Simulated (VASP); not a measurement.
```
PtS2
1.0
    1.78670    -3.09466     0.00000
    1.78670     3.09466     0.00000
    0.00000     0.00000     6.13965
Pt S
1 2
Direct
  0.00000   0.00000   0.00000
  0.33333   0.66667   0.19959
  0.68282   0.31718   0.80041
```

The numbers are results of PBE GGA, VASP's PBE PAW potentials (set 64) (plane waves; VASP), not measurements. Numerical set-up: 480 eV cut-off, 8×8×4 Γ-centred mesh, Gaussian smearing of 0.050 eV, potentials Pt S.

Without a dispersion term in the relaxation, distances and binding between the weakly bound layers, chains or molecules are unreliable, and so is what depends on them.

Task: Which forces act on the atoms, in eV/Å?

Result: 
```
atom     Fx      Fy      Fz
----  -----  ------  ------
Pt1   0.000  -0.905   0.099
S2    0.000  -0.079   0.015
S3    0.000   0.984  -0.114
```

Task: Give the stress tensor in GPa (positive for a compressed cell).

Result: 
```
-1.17   0.00   0.00
 0.00   1.96  -3.06
 0.00  -3.06   0.46
```
The pressure is its mean diagonal, 0.42 GPa.

The compound is PtS2 in the 1T layered structure. This cell was strained or had an atom moved on purpose.
